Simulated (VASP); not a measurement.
OSZICAR of a VASP run on SrTe (rock salt):

### OSZICAR
```
       N       E                     dE             d eps       ncg     rms          rms(c)
DAV:   1     0.922160822142E+02    0.92216E+02   -0.73747E+03   384   0.125E+03
DAV:   2    -0.305194566682E+01   -0.95268E+02   -0.88328E+02   496   0.315E+02
DAV:   3    -0.100475911052E+02   -0.69956E+01   -0.69067E+01   516   0.736E+01
DAV:   4    -0.102556884532E+02   -0.20810E+00   -0.20787E+00   552   0.148E+01
DAV:   5    -0.102608204576E+02   -0.51320E-02   -0.51296E-02   520   0.183E+00    0.798E+01
DAV:   6    -0.245604644448E+02   -0.14300E+02   -0.34599E+01   436   0.675E+01    0.152E+01
DAV:   7    -0.250717224026E+02   -0.51126E+00   -0.22339E+00   636   0.150E+01    0.129E+01
DAV:   8    -0.250537654374E+02    0.17957E-01   -0.74756E-02   432   0.323E+00    0.769E+00
DAV:   9    -0.250183795808E+02    0.35386E-01   -0.14546E+03   384   0.353E+04    0.857E-01
DAV:  10    -0.250407709040E+02   -0.22391E-01   -0.41476E-01   392   0.860E+00    0.953E-01
DAV:  11    -0.250502637554E+02   -0.94929E-02   -0.50122E-03   500   0.860E-01    0.143E+00
DAV:  12    -0.250671339679E+02   -0.16870E-01   -0.51974E-02   396   0.273E+00    0.140E+00
DAV:  13    -0.250822267220E+02   -0.15093E-01   -0.83755E-03   428   0.118E+00    0.660E-01
DAV:  14    -0.250811899724E+02    0.10367E-02   -0.39720E-04   480   0.274E-01    0.537E-01
DAV:  15    -0.250822107107E+02   -0.10207E-02   -0.11682E-03   404   0.420E-01    0.202E-01
DAV:  16    -0.250820274785E+02    0.18323E-03   -0.45402E-04   404   0.312E-01    0.124E-01
DAV:  17    -0.250826918455E+02   -0.66437E-03   -0.96561E-05   424   0.140E-01    0.939E-02
DAV:  18    -0.250827050925E+02   -0.13247E-04   -0.34884E-05   460   0.692E-02    0.170E-02
DAV:  19    -0.250827111780E+02   -0.60855E-05   -0.80617E-06   496   0.293E-02    0.810E-03
DAV:  20    -0.250827113667E+02   -0.18875E-06   -0.52487E-07   292   0.874E-03
   1 F= -.25082711E+02 E0= -.25082711E+02  d E =-.250827E+02
```

Task: Which electronic solver shows in the log?

Result: It is blocked Davidson (ALGO = Normal, or the opening steps of other solvers). The INCAR had ALGO = Normal.

Task: Can the final energy be trusted as converged?

Result: The run converged. It stopped with EDIFF = 1E-6, NELM = 100, NSW = 60 and EDIFFG = -0.01 after 1 ionic step (TPSS meta-GGA, plane waves, VASP's PBE PAW potentials (set 64)).

The compound is SrTe in the rock salt structure. It was relaxed first. The start is the result of an earlier pass.
